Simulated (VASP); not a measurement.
Consider the following.

```xyz
3
Lattice="0.0000 3.0348 2.9283 3.0015 0.0000 2.9283 3.0015 3.0348 0.0000" Properties=species:S:1:pos:R:3 pbc="T T T"
Al     1.5008     1.5174     1.4642
Al     4.5023     4.5521     4.3925
Pt     0.0905     0.0000     0.0000
```

These are PBE GGA, VASP's PBE PAW potentials (set 64) (plane waves; VASP) values and carry that method's errors. Run with 400 eV cut-off, 8×8×8 Γ-centred mesh, first-order Methfessel-Paxton smearing of 0.10 eV, potentials Al Pt.

Unless said otherwise, spin-orbit coupling is left out, though it shifts the bands of the heavy elements here.

Q: What does the run give for the energy per atom (σ→0), pressure, largest force, band gap (on the k-mesh) with the smallest direct gap where there is one?

A: 
```json
{
  "band gap (on the k-mesh)": "none (metal, semimetal or under 0.01 eV)",
  "energy per atom (σ→0)": "-5.399 eV/atom",
  "pressure": "-1.62 GPa",
  "largest_force": "0.682 eV/Å"
}
```

Total energies compare only between runs with the same potentials, cut-off and functional.

The compound is PtAl2 in the fluorite structure. The cell was not relaxed at this level, atoms are displaced from their ideal sites.
